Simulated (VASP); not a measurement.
# Si (P6/mmm) in VASP: notebook

The runs below take Si through single point, relaxation of cell and atoms, with PBE.

Everything below comes from runs of VASP 6.6.1. Logs are shortened: lines on timing, memory, paths and dates and some standing lists are left out, and cuts for length are marked.

### 1 The cell of the first run

The structure is hexagonal, space group P6/mmm (No. 191). Conventional cell: a = 2.648 Å, b = 2.648 Å, c = 2.487 Å, α = 90.00°, β = 90.00°, γ = 120.00°. Si (site symmetry 6/mmm) has 8 Si at 2.49 to 2.65 Å within 3.3 Å.

### 2 Single point, PBE

INCAR

```
SYSTEM = Si
PREC     = Accurate       ! precision mode
ENCUT    = 520            ! plane-wave cutoff, eV
EDIFF    = 1E-7           ! SCF threshold, eV
ISMEAR   = 0              ! smearing method
SIGMA    = 0.1            ! smearing width, eV
LREAL    = .FALSE.        ! projectors in reciprocal space
LASPH    = .TRUE.         ! aspherical terms in the spheres
NELM     = 100            ! most SCF steps
ALGO     = Normal         ! electronic algorithm
ISIF     = 2              ! what is computed and relaxed
LWAVE    = .FALSE.        ! write WAVECAR
LCHARG   = .TRUE.         ! write CHGCAR
GGA      = PE             ! functional
LELF     = .TRUE.         ! ELF
LVHAR    = .TRUE.       
NBANDS   = 8              ! bands
```

KPOINTS

```
Automatic mesh
0
G
  24 24 22
  0 0 0
```

POSCAR

```
Si
1.0
    2.6479509974      0.0000000000      0.0000000000
   -1.3239754987      2.2931928317      0.0000000000
    0.0000000000      0.0000000000      2.4873192527
Si
1
Direct
    0.0000000000      0.0000000000      0.0000000000
```

Potentials or basis: VASP PAW PBE potentials, release 64 (Si).

Launch:

```sh
cat potpaw_PBE.64/Si/POTCAR > POTCAR
mpirun -np 1 vasp_std > vasp.out
```

OUTCAR:

```text
SYSTEM = Si
   PREC = Accurate
   ENCUT = 520
   EDIFF = 1E-7
   ISMEAR = 0
   LREAL = .FALSE.
   LASPH = .TRUE.
   NELM = 100
   ISIF = 2
   GGA = PE

 ion  position               nearest neighbor table
   1  0.000  0.000  0.000-

  LATTYP: Found a hexagonal cell.
 ALAT       =     2.6479509974
 C/A-ratio  =     0.9393373424

  Lattice vectors:

 A1 = (   2.6479509974,   0.0000000000,   0.0000000000)
 A2 = (  -1.3239754987,   2.2931928317,   0.0000000000)
 A3 = (   0.0000000000,   0.0000000000,   2.4873192527)

Analysis of symmetry for initial positions (statically):
=====================================================================
 Subroutine PRICEL returns:
 Original cell was already a primitive cell.

 Routine SETGRP: Setting up the symmetry group for a
 hexagonal supercell.

 Subroutine GETGRP returns: Found 24 space group operations
 (whereof 24 operations were pure point group operations)
 out of a pool of 24 trial point group operations.

The static configuration has the point symmetry D_6h.

Analysis of symmetry for dynamics (positions and initial velocities):
=====================================================================
 Subroutine PRICEL returns:
 Original cell was already a primitive cell.

 Routine SETGRP: Setting up the symmetry group for a
 hexagonal supercell.

 Subroutine GETGRP returns: Found 24 space group operations
 (whereof 24 operations were pure point group operations)
 out of a pool of 24 trial point group operations.

The dynamic configuration has the point symmetry D_6h.

 Subroutine INISYM returns: Found 24 space group operations
 (whereof 24 operations are pure point group operations),
 and found     1 'primitive' translations

----------------------------------------------------------------------------------------

                                     Primitive cell

  volume of cell :      15.1037

  direct lattice vectors                    reciprocal lattice vectors
     2.647950997  0.000000000  0.000000000     0.377650493  0.218036614  0.000000000
    -1.323975499  2.293192832  0.000000000     0.000000000  0.436073228  0.000000000
     0.000000000  0.000000000  2.487319253     0.000000000  0.000000000  0.402039263

  length of vectors
     2.647950997  2.647950997  2.487319253     0.436073228  0.436073228  0.402039263

  position of ions in fractional coordinates (direct lattice)
     0.000000000  0.000000000  0.000000000

  ion indices of the primitive-cell ions
   primitive index   ion index
                 1           1

----------------------------------------------------------------------------------------

 KPOINTS: Automatic mesh

Automatic generation of k-mesh.
 Grid dimensions read from file:
 generate k-points for:   24   24   22

 Generating k-lattice:

  Cartesian coordinates                     Fractional coordinates (reciprocal lattice)
     0.015735437  0.009084859  0.000000000     0.041666667  0.000000000  0.000000000
     0.000000000  0.018169718  0.000000000     0.000000000  0.041666667  0.000000000
     0.000000000  0.000000000  0.018274512     0.000000000  0.000000000  0.045454545

  Length of vectors
     0.018169718  0.018169718  0.018274512

  Shift w.r.t. Gamma in fractional coordinates (k-lattice)
     0.000000000  0.000000000  0.000000000

 Subroutine IBZKPT returns following result:
 ===========================================

 Found    732 irreducible k-points:

 Following reciprocal coordinates:
            Coordinates               Weight
  0.000000  0.000000  0.000000      1.000000
  0.041667 -0.000000  0.000000      6.000000
  0.083333  0.000000  0.000000      6.000000
  0.125000  0.000000  0.000000      6.000000
  0.166667  0.000000  0.000000      6.000000
  0.208333  0.000000  0.000000      6.000000
[... 16 lines left out ...]
  0.416667  0.041667  0.000000     12.000000
  0.458333  0.041667  0.000000     12.000000
 [... further k-points ...]
   k-points           NKPTS =    732   k-points in BZ     NKDIM =    732   number of bands    NBANDS=      8
   number of dos      NEDOS =    301   number of ions     NIONS =      1
   total plane-waves  NPLWV =   7200
   dimension x,y,z NGX =    20 NGY =   20 NGZ =   18
   dimension x,y,z NGXF=    40 NGYF=   40 NGZF=   36
   ions per type =               1
   NGX,Y,Z   is equivalent  to a cutoff of  12.56, 12.56, 12.03 a.u.
   NGXF,Y,Z  is equivalent  to a cutoff of  25.11, 25.11, 24.06 a.u.
 SYSTEM =  Si
   PREC   = accura    normal or accurate (medium, high low for compatibility)
   ISTART =      0    job   : 0-new  1-cont  2-samecut
   ICHARG =      2    charge: 1-file 2-atom 10-const
   ISPIN  =      1    spin polarized calculation?
   LNONCOLLINEAR =      F non collinear calculations
   LSORBIT =      F    spin-orbit coupling
   LASPH  =      T    aspherical Exc in radial PAW
   ENCUT  =  520.0 eV  38.22 Ry    6.18 a.u.   4.92  4.92  4.62*2*pi/ulx,y,z
   NELM   =    100;   NELMIN=  2; NELMDL= -5     # of ELM steps
   EDIFF  = 0.1E-06   stopping-criterion for ELM
   LREAL  =      F    real-space projection
   EDIFFG = 0.1E-05   stopping-criterion for IOM
   NSW    =      0    number of steps for IOM
   IBRION =     -1    ionic relax: 0-MD 1-quasi-New 2-CG
   NFREE  =      0    steps in history (QN), initial steepest desc. (CG)
   ISIF   =      2    stress and relaxation
   ISYM   =      2    0-nonsym 1-usesym 2-fastsym
   POTIM  = 0.5000    time-step for ionic-motion
   TEBEG  =    0.0;   TEEND  =   0.0 temperature during run
   PSTRESS=    0.0 pullay stress
   NELECT =       4.0000    total number of electrons
   NUPDOWN=      -1.0000    fix difference up-down
   EMIN   =  10.00;   EMAX   =-10.00  energy-range for DOS
   EFERMI =   0.00;   METHOD = LEGACY
   ISMEAR =     0;   SIGMA  =   0.10  broadening in eV -4-tet -1-fermi 0-gaus
   EFERMI_NEDOS =   21; number of points for ismear=-14 and -15
   IALGO  =     38    algorithm
   IMIX   =      4    mixing-type and parameters
     AMIX     =   0.40;   BMIX     =  1.00
     AMIX_MAG =   1.60;   BMIX_MAG =  1.00
  volume/ion in A,a.u.               =      15.10       101.92
  Fermi-wavevector in a.u.,A,eV,Ry     =   1.051318  1.986703 15.038108  1.105270
  Thomas-Fermi vector in A             =   2.186356
   LORBIT       =      0    0 simple, 1 ext, 2 COOP (PROOUT), +10 PAW based schemes
   GGA     = PE    functional components
   LHFCALC =     F    Hartree Fock is set to
   AEXX    =    0.0000 exact exchange contribution
   IVDW    =     0    specifies the selected vdW correction
   LEPSILON=     F    determine dielectric tensor
   LRPA    =     F    only Hartree local field effects (RPA)
 non-spin polarized calculation
 Gauss-broadening in eV      SIGMA  =   0.10
  energy-cutoff  :      520.00
  volume of cell :       15.10
 maximum number of plane-waves:       427
 NGX is ok and might be reduce to    20
   NGX =  9   NGY =  9   NGZ =  9

 number of electron       3.9999999 magnetization

 Free energy of the ion-electron system (eV)
  ---------------------------------------------------
  ext. energy  EPLUGINS =         0.00000000
  ---------------------------------------------------
  free energy    TOTEN  =        -5.11689209 eV

  energy without entropy =       -5.11499281  energy(sigma->0) =       -5.11594245

 E-fermi :   9.3418     XC(G=0): -10.9508

 val. band max:        9.3339533754   @ k =   0.4167   0.1667   0.0000
 cond. band min:       9.3449153927   @ k =   0.2917   0.2083   0.2273
 fundamental gap:      0.0109620172
 Fermi energy:         9.3418202240

 k-point     1 :       0.0000    0.0000    0.0000
  band No.  band energies     occupation
      1      -4.5623      2.00000
      2      16.8159      0.00000
      3      17.1812      0.00000
      4      19.3447      0.00000
      5      19.3447      0.00000
      6      21.4644      0.00000
      7      21.4644      0.00000
      8      26.7571      0.00000

 k-point     2 :       0.0417   -0.0000    0.0000
  band No.  band energies     occupation
      1      -4.5146      2.00000
      2      16.6172      0.00000
      3      17.2213      0.00000
      4      18.9858      0.00000
      5      19.0239      0.00000
      6      21.4573      0.00000
      7      21.9062      0.00000
      8      27.2915      0.00000

 k-point     3 :       0.0833    0.0000    0.0000
  band No.  band energies     occupation
      1      -4.3714      2.00000
      2      15.9318      0.00000
      3      17.3413      0.00000
      4      18.2995      0.00000
      5      18.4366      0.00000
      6      21.4362      0.00000
      7      22.8410      0.00000
      8      28.5038      0.00000

 k-point     4 :       0.1250    0.0000    0.0000
  band No.  band energies     occupation
      1      -4.1332      2.00000
      2      14.7533      0.00000
      3      17.5410      0.00000
      4      17.5852      0.00000
      5      17.9739      0.00000
      6      21.4519      0.00000
      7      23.9682      0.00000
      8      29.3467      0.00000

 k-point     5 :       0.1667    0.0000    0.0000
  band No.  band energies     occupation
      1      -3.8002      2.00000
      2      13.3088      0.00000
      3      16.9167      0.00000
      4      17.6085      0.00000
      5      17.8197      0.00000
      6      21.5679      0.00000
      7      25.2115      0.00000
      8      30.1173      0.00000
[... 177 lines left out ...]
 k-point    22 :       0.3750    0.0417    0.0000
  band No.  band energies     occupation
      1      -0.2855      2.00000
      2       5.3083      2.00000
      3      13.6572      0.00000
      4      16.9510      0.00000
      5      20.6755      0.00000
      6      24.4635      0.00000
      7      26.0427      0.00000
      8      29.8535      0.00000

 k-point    23 :       0.4167    0.0417    0.0000
  band No.  band energies     occupation
      1       0.6214      2.00000
      2       4.0660      2.00000
      3      13.4916      0.00000
      4      16.8195      0.00000
      5      21.3203      0.00000
      6      25.1207      0.00000
      7      25.2397      0.00000
      8      28.9290      0.00000

 k-point    24 :       0.4583    0.0417    0.0000
  band No.  band energies     occupation
      1       1.5333      2.00000
      2       2.9857      2.00000
      3      13.4087      0.00000
      4      16.7524      0.00000
      5      21.8091      0.00000
      6      24.4922      0.00000
      7      25.8842      0.00000
      8      28.1879      0.00000

 [... further k-points ...]

------------------------ aborting loop because EDIFF is reached ----------------------------------------

  FORCE on cell =-STRESS in cart. coord.  units (eV):
  Direction    XX          YY          ZZ          XY          YZ          ZX
  --------------------------------------------------------------------------------------
  -------------------------------------------------------------------------------------
  Total       -0.0056433     -0.0056433     -0.0045064      0.0000000     -0.0000000      0.0000000
  in kB       -0.5986355     -0.5986355     -0.4780323      0.0000000     -0.0000000      0.0000000
  external PRESSURE =      -0.5584344 kB  Pullay stress =       0.0000000 kB

 VOLUME and BASIS-vectors are now :
 -----------------------------------------------------------------------------
  energy-cutoff  :      520.00
  volume of cell :       15.10
      direct lattice vectors                 reciprocal lattice vectors
     2.647950997  0.000000000  0.000000000     0.377650493  0.218036614  0.000000000
    -1.323975499  2.293192832  0.000000000     0.000000000  0.436073228  0.000000000
     0.000000000  0.000000000  2.487319253     0.000000000  0.000000000  0.402039263

 POSITION                                       TOTAL-FORCE (eV/Angst)
 -----------------------------------------------------------------------------------
      0.00000      0.00000      0.00000         0.000000      0.000000      0.000000
 -----------------------------------------------------------------------------------
    total drift:                                0.000000     -0.000000     -0.000000

  FREE ENERGIE OF THE ION-ELECTRON SYSTEM (eV)
  ---------------------------------------------------
  free  energy   TOTEN  =        -5.1168920885 eV

  energy  without entropy=       -5.1149928061  energy(sigma->0) =       -5.11594245
```

Run time: 2 min. Hardware: 1 thread of AMD EPYC 7R13, shared host; peak memory 0.15 GiB.

Results:

```
Free energy            : -5.1169 eV
Pressure               : -0.1 GPa
Band gap on the k mesh : zero (band 2 reaches 16.82 eV, above the bottom of band 3 at 4.87 eV)
```

### 3 Relaxation of cell and atoms, PBE

This run uses another cell than the first one, of 15.16 Å³/atom, 1.004 times its volume.

INCAR

```
SYSTEM = Si
PREC     = Accurate       ! precision mode
ENCUT    = 600            ! plane-wave cutoff, eV
EDIFF    = 1E-6           ! SCF threshold, eV
ISMEAR   = 0              ! smearing method
SIGMA    = 0.1            ! smearing width, eV
LREAL    = .FALSE.        ! projectors in reciprocal space
LASPH    = .TRUE.         ! aspherical terms in the spheres
NELM     = 80             ! most SCF steps
ALGO     = Normal         ! electronic algorithm
ISIF     = 3              ! what is computed and relaxed
LWAVE    = .FALSE.        ! write WAVECAR
LCHARG   = .FALSE.        ! write CHGCAR
GGA      = PE             ! functional
IBRION   = 2              ! ionic algorithm
NSW      = 100            ! ionic steps
EDIFFG   = -0.01          ! ionic threshold
```

KPOINTS

```
regular mesh
0
G
  24 24 22
  0 0 0
```

POSCAR

```
Si
1.0
    2.6705140378      0.0000000000      0.0000000000
   -1.3352570189      2.3127329979      0.0000000000
    0.0000000000      0.0000000000      2.4551217037
Si
1
Direct
    0.0000000000      0.0000000000      0.0000000000
```

Potentials or basis: VASP PAW PBE potentials, release 64 (Si).

Launch:

```sh
cat potpaw_PBE.64/Si/POTCAR > POTCAR
mpirun -np 1 vasp_std > vasp.out
```

It took 3 min on 1 thread of AMD EPYC 7R13, shared host; peak memory 0.17 GiB.

The run converged. Its results:

```yaml
Free_energy: -5.1170 eV
Relaxed_volume: 15.09 Å³/atom
Relaxed_cell: a = 2.647 Å, b = 2.647 Å, c = 2.487 Å, α = 90.00°, β = 90.00°, γ = 120.00°
Space_group_after_relaxing_to_0.05_Å: P6/mmm (No. 191)
Energy_gained_by_relaxing: 2.9 meV/atom
Ionic_steps: 3
Pressure_after_relaxing: 0.0 GPa
Band_gap_on_the_k_mesh: zero (band 2 reaches 16.82 eV, above the bottom of band 3 at 4.88 eV)
```

Step by step:
```csv
step,energy change (eV),largest force (eV/Å),pressure (GPa),volume (Å³)
1,0.0000,0.0000,-0.27,15.16
2,-0.0028,0.0000,-0.04,15.11
3,-0.0029,0.0000,0.02,15.09
```

Final structure:
```
Si
1.0
     2.64728    0.00000    0.00000
    -1.32364    2.29261    0.00000
     0.00000    0.00000    2.48694
Si
1
Direct
  0.00000 0.00000 0.00000
```

Levels at points of the mesh, in eV from the Fermi level:
```
           k point  band 1  band 2  band 3  band 4  band 5  band 6
(0.00, 0.00, 0.00)  -13.91    7.47    7.84   10.01   10.01   12.13
(0.50, 0.00, 0.00)   -7.60   -6.66    4.98    6.45   12.53   15.02
(0.00, 0.00, 0.50)   -9.13   -7.05   13.51   13.51   14.83   14.83
(0.50, 0.00, 0.50)   -2.88   -2.11   -2.00    1.56    8.54   12.13
```
